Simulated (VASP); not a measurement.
# MgCl2: single point with HSE(alpha, omega)

MgCl2:

```
Mg Cl
1.0
     4.44806    0.00000    0.00000
     0.00000    4.44806    0.00000
     0.00000    0.00000    3.31571
Mg Cl
1 2
Direct
  0.00000 0.00000 0.00000
  0.50000 0.00000 0.50000
  0.00000 0.50000 0.50000
```

The cell was built by a generator and needn't be a form met in nature.

```json
{"Program": "VASP 6.6.1", "Task": "single point", "Functional": "HSE(alpha, omega)", "Potentials or basis": "VASP PAW PBE potentials, release 64 (Mg, Cl)", "Cutoff": "520 eV", "k mesh": "3 × 3 × 4", "Occupations": "fermi-dirac, width 0.005 eV", "Spin": "no spin polarisation", "Share of exact exchange": "0.05", "Grid for exact exchange (PRECFOCK)": "Fast", "Further INCAR settings": "LREAL = Auto; ALGO = Normal; EDIFF = 1e-06; NBANDS = 15"}
```

| Item | Value |
| --- | --- |
| Pressure | -0.3 GPa |
| Band gap on the k mesh | 1.55 eV, indirect (least direct gap 2.10 eV) |

Stress tensor (GPa, compression positive):
```
-0.40  0.00  0.00
 0.00 -0.40  0.00
 0.00  0.00 -0.16
```

Levels at points of the mesh, in eV from the valence-band top:
```
           k point  band 6  band 7  band 8  band 9  band 10  band 11
(0.00, 0.00, 0.00)   -0.77   -0.77   -0.55    1.55     5.73     8.56
(0.00, 0.00, 0.50)   -2.93   -0.43   -0.43    3.96     5.63     5.63
```

Wall time 83 s on 1 thread of Intel(R) Xeon(R) Platinum 8259CL CPU @ 2.50GHz (Skylake/Cascade Lake), with other jobs on the host, peak memory 0.28 GiB.

Caveat: the k mesh is coarse (spacing up to 0.47 Å⁻¹), so the values aren't converged, least of all with exact exchange; the PAW data sets were made with another functional, which shifts forces and pressure a little; an odd mesh through Γ misses points on the zone boundary, where band edges often lie.
